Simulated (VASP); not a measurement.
# KMo (Pm-3m) in VASP: further runs

KMo is run at these levels: PBEsol; tasks: single point, relaxation of cell and atoms.

Everything below comes from runs of VASP 6.6.1. Logs are shortened: lines on timing, memory, paths and dates and some standing lists are left out, and cuts for length are marked.

## (1) The cell of the first run

Symmetry: Pm-3m, No. 221, cubic system. Conventional cell: a = 3.597 Å, b = 3.597 Å, c = 3.597 Å, α = 90.00°, β = 90.00°, γ = 90.00°. K (site symmetry m-3m) has 8 Mo at 3.11 Å and 6 K at 3.60 Å within 4.1 Å. Within 4.1 Å of Mo (site symmetry m-3m) lie 8 K at 3.11 Å and 6 Mo at 3.60 Å.

## (2) Single point, PBEsol

INCAR

```
SYSTEM = KMo
PREC = Accurate ; ENCUT = 520
EDIFF = 1E-6 ; ISMEAR = 0
SIGMA = 0.1 ; LREAL = .FALSE.
LASPH = .TRUE. ; NELM = 60
ALGO = Fast ; ISIF = 2
LWAVE = .FALSE. ; LCHARG = .FALSE.
GGA = PS ; NBANDS = 18
```

KPOINTS

```
regular mesh
0
G
  10 10 10
  0 0 0
```

POSCAR

```
KMo
1.0
    3.5967303296      0.0000000000      0.0000000000
    0.0000000000      3.5967303296      0.0000000000
    0.0000000000      0.0000000000      3.5967303296
K Mo
1 1
Direct
    0.0000000000      0.0000000000      0.0000000000
    0.5000000000      0.5000000000      0.5000000000
```

Potentials or basis: VASP PAW PBE potentials, release 64 (K_sv, Mo_sv).

The run is started by

```sh
$ cat potpaw_PBE.64/K_sv/POTCAR potpaw_PBE.64/Mo_sv/POTCAR > POTCAR
$ mpirun -np 1 vasp_std > vasp.out
```

OUTCAR:

```text
SYSTEM = KMo
   PREC = Accurate
   ENCUT = 520
   EDIFF = 1E-6
   ISMEAR = 0
   LREAL = .FALSE.
   LASPH = .TRUE.
   NELM = 60
   ISIF = 2
   GGA = PS

 ion  position               nearest neighbor table
   1  0.000  0.000  0.000-   2 3.11   2 3.11   2 3.11   2 3.11   2 3.11   2 3.11   2 3.11   2 3.11

   2  0.500  0.500  0.500-   1 3.11   1 3.11   1 3.11   1 3.11   1 3.11   1 3.11   1 3.11   1 3.11

  LATTYP: Found a simple cubic cell.
 ALAT       =     3.5967303296

  Lattice vectors:

 A1 = (   3.5967303296,   0.0000000000,   0.0000000000)
 A2 = (   0.0000000000,   3.5967303296,   0.0000000000)
 A3 = (   0.0000000000,   0.0000000000,   3.5967303296)

Analysis of symmetry for initial positions (statically):
=====================================================================
 Subroutine PRICEL returns:
 Original cell was already a primitive cell.

 Routine SETGRP: Setting up the symmetry group for a
 simple cubic supercell.

 Subroutine GETGRP returns: Found 48 space group operations
 (whereof 48 operations were pure point group operations)
 out of a pool of 48 trial point group operations.

The static configuration has the point symmetry O_h .

Analysis of symmetry for dynamics (positions and initial velocities):
=====================================================================
 Subroutine PRICEL returns:
 Original cell was already a primitive cell.

 Routine SETGRP: Setting up the symmetry group for a
 simple cubic supercell.

 Subroutine GETGRP returns: Found 48 space group operations
 (whereof 48 operations were pure point group operations)
 out of a pool of 48 trial point group operations.

The dynamic configuration has the point symmetry O_h .

 Subroutine INISYM returns: Found 48 space group operations
 (whereof 48 operations are pure point group operations),
 and found     1 'primitive' translations

----------------------------------------------------------------------------------------

                                     Primitive cell

  volume of cell :      46.5290

  direct lattice vectors                    reciprocal lattice vectors
     3.596730330  0.000000000  0.000000000     0.278030297  0.000000000  0.000000000
     0.000000000  3.596730330  0.000000000     0.000000000  0.278030297  0.000000000
     0.000000000  0.000000000  3.596730330     0.000000000  0.000000000  0.278030297

  length of vectors
     3.596730330  3.596730330  3.596730330     0.278030297  0.278030297  0.278030297

  position of ions in fractional coordinates (direct lattice)
     0.000000000  0.000000000  0.000000000
     0.500000000  0.500000000  0.500000000

  ion indices of the primitive-cell ions
   primitive index   ion index
                 1           1
                 2           2

----------------------------------------------------------------------------------------

 KPOINTS: regular mesh

Automatic generation of k-mesh.
 Grid dimensions read from file:
 generate k-points for:   10   10   10

 Generating k-lattice:

  Cartesian coordinates                     Fractional coordinates (reciprocal lattice)
     0.027803030  0.000000000  0.000000000     0.100000000  0.000000000  0.000000000
     0.000000000  0.027803030  0.000000000     0.000000000  0.100000000  0.000000000
     0.000000000  0.000000000  0.027803030     0.000000000  0.000000000  0.100000000

  Length of vectors
     0.027803030  0.027803030  0.027803030

  Shift w.r.t. Gamma in fractional coordinates (k-lattice)
     0.000000000  0.000000000  0.000000000

 Subroutine IBZKPT returns following result:
 ===========================================

 Found     56 irreducible k-points:

 Following reciprocal coordinates:
            Coordinates               Weight
  0.000000  0.000000  0.000000      1.000000
  0.100000  0.000000  0.000000      6.000000
  0.200000  0.000000  0.000000      6.000000
  0.300000  0.000000  0.000000      6.000000
  0.400000  0.000000  0.000000      6.000000
  0.500000  0.000000  0.000000      3.000000
[... 16 lines left out ...]
  0.200000  0.100000  0.100000     24.000000
  0.300000  0.100000  0.100000     24.000000
 [... further k-points ...]
   k-points           NKPTS =     56   k-points in BZ     NKDIM =     56   number of bands    NBANDS=     18
   number of dos      NEDOS =    301   number of ions     NIONS =      2
   total plane-waves  NPLWV =  21952
   dimension x,y,z NGX =    28 NGY =   28 NGZ =   28
   dimension x,y,z NGXF=    56 NGYF=   56 NGZF=   56
   ions per type =               1   1
   NGX,Y,Z   is equivalent  to a cutoff of  12.94, 12.94, 12.94 a.u.
   NGXF,Y,Z  is equivalent  to a cutoff of  25.88, 25.88, 25.88 a.u.
 SYSTEM =  KMo
   PREC   = accura    normal or accurate (medium, high low for compatibility)
   ISTART =      0    job   : 0-new  1-cont  2-samecut
   ICHARG =      2    charge: 1-file 2-atom 10-const
   ISPIN  =      1    spin polarized calculation?
   LNONCOLLINEAR =      F non collinear calculations
   LSORBIT =      F    spin-orbit coupling
   LASPH  =      T    aspherical Exc in radial PAW
   ENCUT  =  520.0 eV  38.22 Ry    6.18 a.u.   6.69  6.69  6.69*2*pi/ulx,y,z
   NELM   =     60;   NELMIN=  2; NELMDL= -5     # of ELM steps
   EDIFF  = 0.1E-05   stopping-criterion for ELM
   LREAL  =      F    real-space projection
   EDIFFG = 0.1E-04   stopping-criterion for IOM
   NSW    =      0    number of steps for IOM
   IBRION =     -1    ionic relax: 0-MD 1-quasi-New 2-CG
   NFREE  =      0    steps in history (QN), initial steepest desc. (CG)
   ISIF   =      2    stress and relaxation
   ISYM   =      2    0-nonsym 1-usesym 2-fastsym
   POTIM  = 0.5000    time-step for ionic-motion
   TEBEG  =    0.0;   TEEND  =   0.0 temperature during run
   PSTRESS=    0.0 pullay stress
   NELECT =      23.0000    total number of electrons
   NUPDOWN=      -1.0000    fix difference up-down
   EMIN   =  10.00;   EMAX   =-10.00  energy-range for DOS
   EFERMI =   0.00;   METHOD = LEGACY
   ISMEAR =     0;   SIGMA  =   0.10  broadening in eV -4-tet -1-fermi 0-gaus
   EFERMI_NEDOS =   21; number of points for ismear=-14 and -15
   IALGO  =     68    algorithm
   IMIX   =      4    mixing-type and parameters
     AMIX     =   0.40;   BMIX     =  1.00
     AMIX_MAG =   1.60;   BMIX_MAG =  1.00
  volume/ion in A,a.u.               =      23.26       157.00
  Fermi-wavevector in a.u.,A,eV,Ry     =   1.294423  2.446105 22.796983  1.675531
  Thomas-Fermi vector in A             =   2.426007
   LORBIT       =      0    0 simple, 1 ext, 2 COOP (PROOUT), +10 PAW based schemes
   GGA     = PS    functional components
   LHFCALC =     F    Hartree Fock is set to
   AEXX    =    0.0000 exact exchange contribution
   IVDW    =     0    specifies the selected vdW correction
   LEPSILON=     F    determine dielectric tensor
   LRPA    =     F    only Hartree local field effects (RPA)
 non-spin polarized calculation
 RMM-DIIS sequential band-by-band and
 Gauss-broadening in eV      SIGMA  =   0.10
  energy-cutoff  :      520.00
  volume of cell :       46.53
 maximum number of plane-waves:      1269
 NGX is ok and might be reduce to    28
   NGX = 13   NGY = 13   NGZ = 13

 number of electron      22.9999997 magnetization

 Free energy of the ion-electron system (eV)
  ---------------------------------------------------
  ext. energy  EPLUGINS =         0.00000000
  ---------------------------------------------------
  free energy    TOTEN  =        -6.99554516 eV

  energy without entropy =       -6.96888378  energy(sigma->0) =       -6.98221447

 E-fermi :   4.5258     XC(G=0): -10.4576

 val. band max:        4.5191764168   @ k =   0.3000   0.3000   0.1000
 cond. band min:       4.5360867205   @ k =   0.5000   0.2000   0.1000
 fundamental gap:      0.0169103037
 Fermi energy:         4.5257513086

 k-point     1 :       0.0000    0.0000    0.0000
  band No.  band energies     occupation
      1     -55.9920      2.00000
      2     -30.0782      2.00000
      3     -30.0782      2.00000
      4     -30.0782      2.00000
      5     -25.0179      2.00000
      6      -8.4890      2.00000
[... 10 lines left out ...]
     17      13.3909      0.00000
     18      13.3910      0.00000

 k-point     2 :       0.1000    0.0000    0.0000
  band No.  band energies     occupation
      1     -55.9918      2.00000
      2     -30.0848      2.00000
      3     -30.0777      2.00000
      4     -30.0777      2.00000
      5     -25.0117      2.00000
      6      -8.5560      2.00000
[... 10 lines left out ...]
     17      12.6996      0.00000
     18      12.9346      0.00000

 k-point     3 :       0.2000    0.0000    0.0000
  band No.  band energies     occupation
      1     -55.9910      2.00000
      2     -30.1020      2.00000
      3     -30.0763      2.00000
      4     -30.0763      2.00000
      5     -24.9954      2.00000
      6      -8.7254      2.00000
[... 10 lines left out ...]
     17      11.7967      0.00000
     18      11.7974      0.00000

 k-point     4 :       0.3000    0.0000    0.0000
  band No.  band energies     occupation
      1     -55.9900      2.00000
      2     -30.1231      2.00000
      3     -30.0746      2.00000
      4     -30.0746      2.00000
      5     -24.9752      2.00000
      6      -8.9239      2.00000
[... 10 lines left out ...]
     17      11.0798      0.00000
     18      11.0798      0.00000

 k-point     5 :       0.4000    0.0000    0.0000
  band No.  band energies     occupation
      1     -55.9892      2.00000
      2     -30.1401      2.00000
      3     -30.0732      2.00000
      4     -30.0732      2.00000
      5     -24.9588      2.00000
      6      -9.0770      2.00000
[... 10 lines left out ...]
     17      10.6249      0.00000
     18      10.6249      0.00000

 k-point     6 :       0.5000    0.0000    0.0000
  band No.  band energies     occupation
      1     -55.9889      2.00000
      2     -30.1466      2.00000
      3     -30.0726      2.00000
      4     -30.0726      2.00000
      5     -24.9526      2.00000
      6      -9.1338      2.00000
[... 10 lines left out ...]
     17      10.4691      0.00000
     18      10.4691      0.00000

 k-point     7 :       0.1000    0.1000    0.0000
  band No.  band energies     occupation
      1     -55.9915      2.00000
      2     -30.0849      2.00000
      3     -30.0835      2.00000
      4     -30.0771      2.00000
      5     -25.0058      2.00000
      6      -8.5679      2.00000
[... 10 lines left out ...]
     17      11.9163      0.00000
     18      12.3652      0.00000

 k-point     8 :       0.2000    0.1000    0.0000
  band No.  band energies     occupation
      1     -55.9907      2.00000
      2     -30.1012      2.00000
      3     -30.0825      2.00000
      4     -30.0758      2.00000
      5     -24.9904      2.00000
      6      -8.7207      2.00000
[... 10 lines left out ...]
     17      11.2265      0.00000
     18      11.7484      0.00000
[... 229 lines left out ...]
     17      11.0848      0.00000
     18      13.0936      0.00000

 k-point    20 :       0.5000    0.4000    0.0000
  band No.  band energies     occupation
      1     -55.9860      2.00000
      2     -30.1349      2.00000
      3     -30.1279      2.00000
      4     -30.0681      2.00000
      5     -24.9273      2.00000
      6      -8.9674      2.00000
[... 10 lines left out ...]
     17      11.1786      0.00000
     18      13.4715      0.00000

 k-point    21 :       0.5000    0.5000    0.0000
  band No.  band energies     occupation
      1     -55.9857      2.00000
      2     -30.1337      2.00000
      3     -30.1337      2.00000
      4     -30.0676      2.00000
      5     -24.9247      2.00000
      6      -8.9496      2.00000
[... 10 lines left out ...]
     17      11.3273      0.00000
     18      13.9062      0.00000

 k-point    22 :       0.1000    0.1000    0.1000
  band No.  band energies     occupation
      1     -55.9912      2.00000
      2     -30.0848      2.00000
      3     -30.0830      2.00000
      4     -30.0830      2.00000
      5     -25.0003      2.00000
      6      -8.5755      2.00000
[... 10 lines left out ...]
     17      11.4212      0.00000
     18      12.6971      0.00000

 k-point    23 :       0.2000    0.1000    0.1000
  band No.  band energies     occupation
      1     -55.9904      2.00000
      2     -30.1005      2.00000
      3     -30.0824      2.00000
      4     -30.0815      2.00000
      5     -24.9856      2.00000
      6      -8.7150      2.00000
[... 10 lines left out ...]
     17      11.0324      0.00000
     18      11.7040      0.00000

 k-point    24 :       0.3000    0.1000    0.1000
  band No.  band energies     occupation
      1     -55.9894      2.00000
      2     -30.1212      2.00000
      3     -30.0804      2.00000
      4     -30.0798      2.00000
      5     -24.9675      2.00000
      6      -8.9016      2.00000
[... 10 lines left out ...]
     17      10.9514      0.00000
     18      10.9980      0.00000

 [... further k-points ...]
[... 5 lines left out ...]
  --------------------------------------------------------------------------------------
  -------------------------------------------------------------------------------------
  Total        0.0645791      0.0645791      0.0645791      0.0000000     -0.0000000      0.0000000
  in kB        2.2237152      2.2237152      2.2237152      0.0000000     -0.0000000      0.0000000
  external PRESSURE =       2.2237152 kB  Pullay stress =       0.0000000 kB

 VOLUME and BASIS-vectors are now :
 -----------------------------------------------------------------------------
  energy-cutoff  :      520.00
  volume of cell :       46.53
      direct lattice vectors                 reciprocal lattice vectors
     3.596730330  0.000000000  0.000000000     0.278030297  0.000000000  0.000000000
     0.000000000  3.596730330  0.000000000     0.000000000  0.278030297  0.000000000
     0.000000000  0.000000000  3.596730330     0.000000000  0.000000000  0.278030297

 POSITION                                       TOTAL-FORCE (eV/Angst)
 -----------------------------------------------------------------------------------
      0.00000      0.00000      0.00000         0.000000      0.000000      0.000000
      1.79837      1.79837      1.79837         0.000000      0.000000      0.000000
 -----------------------------------------------------------------------------------
    total drift:                                0.000000      0.000000      0.000000

  FREE ENERGIE OF THE ION-ELECTRON SYSTEM (eV)
  ---------------------------------------------------
  free  energy   TOTEN  =        -6.9955451573 eV

  energy  without entropy=       -6.9688837810  energy(sigma->0) =       -6.98221447
```

Run time: 34 s. Hardware: 1 thread of AMD EPYC 7R13 (Zen 3), shared host; peak memory 0.15 GiB.

Results:

| Item | Value |
| --- | --- |
| Free energy | -6.9955 eV |
| Pressure | 0.2 GPa |

Levels at points of the mesh, in eV from the Fermi level:
| k point | band 9 | band 10 | band 11 | band 12 | band 13 | band 14 |
| --- | --- | --- | --- | --- | --- | --- |
| (0.00, 0.00, 0.00) | -3.74 | -1.78 | -1.78 | 0.64 | 0.64 | 0.64 |
| (0.50, 0.00, 0.00) | -1.38 | -1.16 | 0.05 | 0.28 | 0.28 | 0.87 |
| (0.50, 0.50, 0.00) | -1.89 | -1.52 | -0.26 | -0.26 | 1.59 | 2.84 |
| (0.50, 0.50, 0.50) | -0.44 | -0.44 | -0.44 | 1.64 | 1.64 | 1.98 |

Caveat: the PAW data sets were made with another functional, which shifts forces and pressure a little.

(Continued in part 2 of 2.)
